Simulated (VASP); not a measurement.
# Adsorption sites of O on Ir(111), part 4 of 7

Aim: adsorption energies of O on the high-symmetry sites of Ir(111), at a coverage of 1/4.

VASP 6.6.1, plane waves and PAW; the level of theory is named at each step.

So far. Step 4 (Surface relaxation): The run ended after 8 ionic steps, 0.174 eV below its first step, once the forces on the free atoms met EDIFFG = -0.03. Step 5 (Potential and states of the slab): The vacuum level lies 5.19 eV above the Fermi level at the upper face; both faces agree, as the slab has next to no dipole.

## Step 6: Relaxing the adsorbate, site ontop

This step: RPBE, no spin polarisation; plane waves and PAW (Ir, O) (VASP 6.6.1).

System of this step: Ir12O (Ir(111)). The cell holds 13 atoms: 12 Ir and 1 O. Cell: a = 5.498 Å, b = 5.498 Å, c = 19.489 Å, α = 90.0°, β = 90.0°, γ = 60.0°. It derives from Ir. O over the ontop site of Ir(111). Vacuum lies along c.

The adsorbate starts over a high-symmetry site, and it relaxes with the upper layers within that symmetry.

The input, INCAR:

```
SYSTEM = Ir12O
PREC = Normal
ENCUT = 440
EDIFF = 1E-05
NELM = 120
ISMEAR = 1
SIGMA = 0.15
LREAL = Auto
ALGO = Fast
GGA = RP
NBANDS = 70
LASPH = .TRUE.
LORBIT = 11
LWAVE = .FALSE.
LCHARG = .FALSE.
KPAR = 4
IBRION = 2
NSW = 50
ISIF = 2
EDIFFG = -0.03
POTIM = 0.4
MAXMIX = 40
IDIPOL = 3
LDIPOL = .TRUE.
DIPOL = 0.5 0.5 0.513
```

The input, POSCAR:

```
Ir12O
1.0
    5.4979375885      0.0000000000      0.0000000000
    2.7489687943      4.7613536201      0.0000000000
    0.0000000000      0.0000000000     19.4890472432
Ir O
12 1
Selective dynamics
Direct
    0.1666666700      0.1666666700      0.3848315400  F F F
    0.6666666700      0.1666666700      0.3848315400  F F F
    0.1666666700      0.6666666700      0.3848315400  F F F
    0.6666666700      0.6666666700      0.3848315400  F F F
    0.8333333300      0.3333333300      0.4968111200  T T T
    0.3333333300      0.3333333300      0.4968111200  T T T
    0.8333333300      0.8333333300      0.4968111200  T T T
    0.3333333300      0.8333333300      0.4968111200  T T T
    0.0000000000      0.0000000000      0.6087625600  T T T
    0.5000000000      0.0000000000      0.6087625600  T T T
    0.0000000000      0.5000000000      0.6087625600  T T T
    0.5000000000      0.5000000000      0.6087625600  T T T
    0.0000000000      0.0000000000      0.7062532200  T T T
```

The input, KPOINTS:

```
Automatic mesh
0
Gamma
6 6 1
0 0 0
```

The projector-augmented-wave data sets are Ir and O (PBE family, release 64).

Started as:

```
> mpirun -np 4 vasp_std
```

Output:

```text
[banner, memory and clock lines left out]
running    4 mpi-ranks, on    1 nodes
 distrk:  each k-point on    1 cores,    4 groups
 distr:  one band on    1 cores,    1 groups

 POSCAR found type information on POSCAR IrO
 POSCAR found :  2 types and      13 ions
 [... a notice as in an earlier step ...]

 LDA part: xc-table for (Slater+PW92), standard interpolation
 POSCAR, INCAR and KPOINTS ok, starting setup
 FFT: planning ... GRIDC
 FFT: planning ... GRID_SOFT
 FFT: planning ... GRID
 WAVECAR not read
 entering main loop
       N       E                     dE             d eps       ncg     rms          rms(c)
DAV:   1     0.104136290233E+04    0.10414E+04   -0.42561E+04   980   0.123E+03
DAV:   2     0.240726397260E+02   -0.10173E+04   -0.94461E+03  1010   0.408E+02
DAV:   3    -0.972002576195E+02   -0.12127E+03   -0.11295E+03  1424   0.121E+02
DAV:   4    -0.106138429321E+03   -0.89382E+01   -0.83774E+01  1344   0.318E+01
DAV:   5    -0.106562276402E+03   -0.42385E+00   -0.40440E+00  1466   0.618E+00    0.451E+01
RMM:   6    -0.110755840987E+03   -0.41936E+01   -0.21616E+01  1008   0.236E+01    0.387E+01
RMM:   7    -0.152865459344E+03   -0.42110E+02   -0.85454E+01  1283   0.291E+01    0.587E+01
RMM:   8    -0.112344821793E+03    0.40521E+02   -0.19877E+01  1006   0.184E+01    0.272E+01
RMM:   9    -0.109827801537E+03    0.25170E+01   -0.45669E+01  1249   0.269E+01    0.298E+01
RMM:  10    -0.994529518385E+02    0.10375E+02   -0.67358E+00   990   0.127E+01    0.129E+01
RMM:  11    -0.972863980146E+02    0.21666E+01   -0.76985E+00  1025   0.800E+00    0.844E+00
RMM:  12    -0.966627137437E+02    0.62368E+00   -0.21505E+00  1135   0.541E+00    0.342E+00
RMM:  13    -0.966619924818E+02    0.72126E-03   -0.60059E-01  1319   0.185E+00    0.289E+00
RMM:  14    -0.966487076564E+02    0.13285E-01   -0.87622E-02  1281   0.688E-01    0.246E+00
RMM:  15    -0.966572640284E+02   -0.85564E-02   -0.11864E-01  1073   0.152E+00    0.260E+00
RMM:  16    -0.966081613030E+02    0.49103E-01   -0.43400E-02  1063   0.840E-01    0.146E+00
RMM:  17    -0.965911349265E+02    0.17026E-01   -0.31964E-02  1059   0.808E-01    0.700E-01
RMM:  18    -0.965907222512E+02    0.41268E-03   -0.14331E-02  1302   0.311E-01    0.519E-01
RMM:  19    -0.965907416869E+02   -0.19436E-04   -0.27858E-03  1181   0.164E-01    0.391E-01
RMM:  20    -0.965906063864E+02    0.13530E-03   -0.40881E-03  1149   0.207E-01    0.214E-01
RMM:  21    -0.965911507398E+02   -0.54435E-03   -0.23395E-03  1245   0.144E-01    0.269E-01
RMM:  22    -0.965906901329E+02    0.46061E-03   -0.41515E-04  1107   0.671E-02    0.800E-02
RMM:  23    -0.965909346777E+02   -0.24454E-03   -0.19433E-04  1041   0.435E-02    0.938E-02
RMM:  24    -0.965909713193E+02   -0.36642E-04   -0.96077E-05   867   0.311E-02    0.477E-02
RMM:  25    -0.965910847637E+02   -0.11344E-03   -0.44442E-05   742   0.229E-02    0.503E-02
RMM:  26    -0.965912233332E+02   -0.13857E-03   -0.63761E-05   785   0.207E-02    0.354E-02
RMM:  27    -0.965912900778E+02   -0.66745E-04   -0.38221E-05   716   0.158E-02    0.271E-02
RMM:  28    -0.965913011811E+02   -0.11103E-04   -0.67407E-06   561   0.863E-03    0.169E-02
RMM:  29    -0.965913068369E+02   -0.56558E-05   -0.67298E-06   564   0.991E-03
   1 F= -.96591307E+02 E0= -.96586786E+02  d E =-.965913E+02
 curvature:   0.00 expect dE= 0.000E+00 dE for cont linesearch  0.000E+00
 trial: gam= 0.00000 g(F)=  0.447E+00 g(S)=  0.000E+00 ort = 0.000E+00 (trialstep = 0.100E+01)
 search vector abs. value=  0.447E+00
 bond charge predicted
       N       E                     dE             d eps       ncg     rms          rms(c)
DAV:   1    -0.965667899023E+02    0.24511E-01   -0.80273E+01  1004   0.317E+01    0.599E+00
RMM:   2    -0.975653246250E+02   -0.99853E+00   -0.29508E+00   989   0.783E+00    0.970E+00
RMM:   3    -0.969605469621E+02    0.60478E+00   -0.83795E-01  1055   0.422E+00    0.616E+00
RMM:   4    -0.969467071998E+02    0.13840E-01   -0.25104E-01  1147   0.194E+00    0.511E+00
RMM:   5    -0.966978630954E+02    0.24884E+00   -0.37349E-01  1149   0.214E+00    0.310E+00
RMM:   6    -0.966901514686E+02    0.77116E-02   -0.70158E-02  1214   0.835E-01    0.288E+00
RMM:   7    -0.966655471235E+02    0.24604E-01   -0.18443E-02  1046   0.507E-01    0.209E+00
RMM:   8    -0.966451513378E+02    0.20396E-01   -0.30208E-02  1117   0.703E-01    0.116E+00
RMM:   9    -0.966391946038E+02    0.59567E-02   -0.86399E-03  1134   0.323E-01    0.851E-01
RMM:  10    -0.966369699782E+02    0.22246E-02   -0.38701E-03  1273   0.185E-01    0.663E-01
RMM:  11    -0.966353660273E+02    0.16040E-02   -0.11581E-03  1117   0.130E-01    0.400E-01
RMM:  12    -0.966343324004E+02    0.10336E-02   -0.17802E-03  1167   0.134E-01    0.153E-01
RMM:  13    -0.966344515084E+02   -0.11911E-03   -0.48130E-04  1266   0.645E-02    0.114E-01
RMM:  14    -0.966345237589E+02   -0.72250E-04   -0.14870E-04  1015   0.436E-02    0.662E-02
RMM:  15    -0.966345707005E+02   -0.46942E-04   -0.11107E-04   968   0.317E-02    0.286E-02
RMM:  16    -0.966346676301E+02   -0.96930E-04   -0.10454E-04   913   0.303E-02    0.500E-02
RMM:  17    -0.966347029881E+02   -0.35358E-04   -0.16688E-05   584   0.185E-02    0.202E-02
RMM:  18    -0.966347257832E+02   -0.22795E-04   -0.96772E-06   560   0.145E-02    0.169E-02
RMM:  19    -0.966347357975E+02   -0.10014E-04   -0.38720E-06   559   0.876E-03    0.175E-02
RMM:  20    -0.966347483019E+02   -0.12504E-04   -0.43039E-06   558   0.865E-03    0.882E-03
RMM:  21    -0.966347619066E+02   -0.13605E-04   -0.32609E-06   560   0.758E-03    0.723E-03
RMM:  22    -0.966347673603E+02   -0.54536E-05   -0.15487E-06   508   0.551E-03
   2 F= -.96634767E+02 E0= -.96634447E+02  d E =-.434605E-01
[... from here on, the cycles between the ionic steps are left out ...]
   3 F= -.96735174E+02 E0= -.96733539E+02  d E =-.143867E+00
   4 F= -.96754737E+02 E0= -.96754376E+02  d E =-.195628E-01
   5 F= -.96761322E+02 E0= -.96762064E+02  d E =-.261478E-01
   6 F= -.96770394E+02 E0= -.96771300E+02  d E =-.907220E-02
   7 F= -.96774985E+02 E0= -.96776046E+02  d E =-.136633E-01
   8 F= -.96775470E+02 E0= -.96776590E+02  d E =-.141476E-01
   9 F= -.96777929E+02 E0= -.96779009E+02  d E =-.245976E-02
  10 F= -.96777868E+02 E0= -.96778998E+02  d E =-.239821E-02
  11 F= -.96777798E+02 E0= -.96778913E+02  d E =-.232834E-02
  12 F= -.96778947E+02 E0= -.96779840E+02  d E =-.114906E-02
  13 F= -.96778979E+02 E0= -.96779904E+02  d E =-.118144E-02
  14 F= -.96779458E+02 E0= -.96780304E+02  d E =-.478129E-03
  15 F= -.96779742E+02 E0= -.96780461E+02  d E =-.762136E-03
  16 F= -.96779750E+02 E0= -.96780485E+02  d E =-.770447E-03
  17 F= -.96779742E+02 E0= -.96780469E+02  d E =-.762630E-03
  18 F= -.96780005E+02 E0= -.96780820E+02  d E =-.262589E-03
  19 F= -.96780017E+02 E0= -.96780842E+02  d E =-.275218E-03
 curvature:  -0.44 expect dE=-0.125E-03 dE for cont linesearch -0.199E-05
 trial: gam= 0.39094 g(F)=  0.282E-03 g(S)=  0.000E+00 ort = 0.523E-04 (trialstep = 0.754E+00)
 search vector abs. value=  0.416E-03
 bond charge predicted
       N       E                     dE             d eps       ncg     rms          rms(c)
DAV:   1    -0.967801417197E+02   -0.11741E-03   -0.38322E-02   980   0.600E-01    0.149E-01
RMM:   2    -0.967801729435E+02   -0.31224E-04   -0.47525E-04   984   0.126E-01    0.129E-01
RMM:   3    -0.967801692916E+02    0.36520E-05   -0.15265E-04  1048   0.496E-02    0.126E-01
RMM:   4    -0.967801788859E+02   -0.95943E-05   -0.25973E-05   620   0.239E-02
  20 F= -.96780179E+02 E0= -.96781028E+02  d E =-.161552E-03
 trial-energy change:   -0.000162  1 .order   -0.000134   -0.000228   -0.000039
 step:   0.9119(harm=  0.9119)  dis= 0.00175  next Energy=   -96.780155 (dE=-0.138E-03)
 reached required accuracy - stopping structural energy minimisation
```

It took 5.7 min on 4 MPI ranks of AMD EPYC 9R45, shared host; peak memory 1.5 GiB.

OUTCAR, selected parts (step 6):

```text
   k-points           NKPTS =      7   k-points in BZ     NKDIM =      7   number of bands    NBANDS=     70

   NELECT =     114.0000    total number of electrons

 dipolmoment           0.000000      0.000000      0.150970 electrons x Angstroem

 E-fermi :  -0.1792

 k-point     1 :       0.0000    0.0000    0.0000
  band No.  band energies     occupation
    ...
     46      -0.8319      2.00000
     47      -0.8259      2.00000
     48      -0.8258      2.00000
     49      -0.5043      2.00898
     50      -0.5041      2.00902
     51       0.1084     -0.02067
     52       0.1084     -0.02067
     53       0.1670     -0.00523
     54       0.1921     -0.00258
     55       0.1921     -0.00258
    ...

  Total       -9.4680059     -9.4680059     -0.0256803     -0.0000000     -0.0000000      0.0000000
  in kB      -29.7336517    -29.7336517     -0.0806474     -0.0000000     -0.0000000      0.0000000
  external PRESSURE =     -19.8493169 kB  Pullay stress =       0.0000000 kB

 POSITION                                       TOTAL-FORCE (eV/Angst)
 -----------------------------------------------------------------------------------
      1.37448      0.79356      7.50000        -0.112018     -0.064674      0.045513
      4.12345      0.79356      7.50000         0.112018     -0.064674      0.045513
      2.74897      3.17424      7.50000         0.000000      0.129347      0.045513
      5.49794      3.17424      7.50000         0.000000      0.000000     -0.201765
      5.49794      1.56772      9.69804         0.000000      0.000345      0.009609
      2.74897      1.58712      9.66407         0.000000      0.000000      0.008973
      6.88922      3.97749      9.69804        -0.000299     -0.000173      0.009609
      4.10665      3.97749      9.69804         0.000299     -0.000173      0.009609
      2.74897      4.76135     12.01624         0.000000      0.000000      0.004440
      2.74897      0.00761     11.83609         0.000000      0.003900      0.012257
      1.38108      2.37687     11.83609         0.003377     -0.001950      0.012257
      4.11686      2.37687     11.83609        -0.003377     -0.001950      0.012257
      2.74897      4.76135     13.81762         0.000000      0.000000     -0.013786
 -----------------------------------------------------------------------------------
    total drift:                               -0.000017     -0.000010     -0.010811

  FREE ENERGIE OF THE ION-ELECTRON SYSTEM (eV)
  ---------------------------------------------------
  free  energy   TOTEN  =       -96.7801788859 eV

  energy  without entropy=      -96.7827265831  energy(sigma->0) =      -96.78102812

 vacuum level on the upper side and lower side of the slab         5.993         4.948

[... 7 parts as in an earlier step ...]

[... 10 further parts left out ...]
```

CONTCAR:

```
Ir12O
   1.00000000000000
     5.4979375885000001    0.0000000000000000    0.0000000000000000
     2.7489687943000001    4.7613536201000004    0.0000000000000000
     0.0000000000000000    0.0000000000000000   19.4890472432000017
  Ir              O
    12     1
Selective dynamics
Direct
     0.1666666699999979    0.1666666699999979    0.3848315400000004   F   F   F
     0.6666666699999979    0.1666666699999979    0.3848315400000004   F   F   F
     0.1666666699999979    0.6666666699999979    0.3848315400000004   F   F   F
     0.6666666699999979    0.6666666699999979    0.3848315400000004   F   F   F
     0.8353705651415902    0.3292588597168260    0.4976146596813588   T   T   T
     0.3333333300000021    0.3333333300000021    0.4958716051868376   T   T   T
     0.8353705651415902    0.8353705651415902    0.4976146596813588   T   T   T
     0.3292588597168260    0.8353705651415902    0.4976146596813588   T   T   T
     0.0000000000000000    1.0000000000000000    0.6165637088345022   T   T   T
     0.4992005083251362    0.0015989833497280    0.6073203130290958   T   T   T
     0.0015989833497280    0.4992005083251362    0.6073203130290958   T   T   T
     0.4992005083251362    0.4992005083251362    0.6073203130290958   T   T   T
     0.0000000000000000    1.0000000000000000    0.7089942131852045   T   T   T
```

Relaxation path:

| step | energy less that of the first step (eV) | largest force (eV/Å) |
| --- | --- | --- |
| 1 | 0.0000 | 2.6633 |
| 2 | -0.0435 | 3.3122 |
| 3 | -0.1439 | 0.4536 |
| 4 | -0.1634 | 0.3364 |
| 5 | -0.1700 | 0.2613 |
| 6 | -0.1791 | 0.1833 |
| 7 | -0.1837 | 0.1411 |
| 8 | -0.1842 | 0.1937 |
| 9 | -0.1866 | 0.1070 |
| 10 | -0.1866 | 0.1205 |
| 11 | -0.1865 | 0.1400 |
| 12 | -0.1876 | 0.1765 |
| 13 | -0.1877 | 0.1474 |
| 14 | -0.1882 | 0.0961 |
| 15 | -0.1884 | 0.0622 |
| 16 | -0.1884 | 0.0588 |
| 17 | -0.1884 | 0.0595 |
| 18 | -0.1887 | 0.0406 |
| 19 | -0.1887 | 0.0525 |
| 20 | -0.1889 | 0.0138 |

The atoms that moved most (Å):

| atom | dx | dy | dz | length |
| --- | --- | --- | --- | --- |
| Ir9 | 0.000 | 0.000 | 0.152 | 0.152 |
| O13 | 0.000 | 0.000 | 0.053 | 0.053 |
| Ir11 | 0.007 | -0.004 | -0.028 | 0.029 |
| Ir10 | 0.000 | 0.008 | -0.028 | 0.029 |
| Ir12 | -0.007 | -0.004 | -0.028 | 0.029 |
| Ir7 | 0.017 | 0.010 | 0.016 | 0.025 |
| Ir8 | -0.017 | 0.010 | 0.016 | 0.025 |
| Ir5 | 0.000 | -0.019 | 0.016 | 0.025 |

The relaxed structure:

```xyz
13
Lattice="5.4979 0.0000 0.0000 2.7490 4.7614 0.0000 0.0000 0.0000 19.4890" Properties=species:S:1:pos:R:3
Ir    1.3745    0.7936    7.5000
Ir    4.1235    0.7936    7.5000
Ir    2.7490    3.1742    7.5000
Ir    5.4979    3.1742    7.5000
Ir    5.4979    1.5677    9.6980
Ir    2.7490    1.5871    9.6641
Ir    6.8892    3.9775    9.6980
Ir    4.1067    3.9775    9.6980
Ir    0.0000    0.0000   12.0162
Ir    2.7490    0.0076   11.8361
Ir    1.3811    2.3769   11.8361
Ir    4.1169    2.3769   11.8361
O     0.0000    0.0000   13.8176
```

This step gave:

```yaml
electronic_cycles: 181
electrons: 114
free_energy_toten: -96.7802 eV
energy_at_zero_smearing: -96.7810 eV
fermi_energy: -0.1792 eV
dipole_moment: 0, 0, 0.1510 e·Å
```

The run ended after 20 ionic steps, 0.189 eV below its first step, once the forces on the free atoms met EDIFFG = -0.03.

VASP counts the dipole in electrons times Å, so a positive number points the physical dipole along −c.

[end of part 4 of 7]

[Lines on the potential files, build, host, timing and source positions are cut from VASP's logs without a mark.]

[Logs are printed without paths, hosts, clocks, repeated set-up lines and the standing remarks that a program may print on its own settings, such as how far it seeks lower states.]

[Hosts, paths, dates, database ids (printed as entryN), source tags and the programs' standing remarks are cut or masked in the printed files.]

[Runs that stopped without an error message from VASP are left out.]

[In band tables of VASP the shares of atoms and orbitals are scaled to a sum of 1 inside the atoms' spheres.]
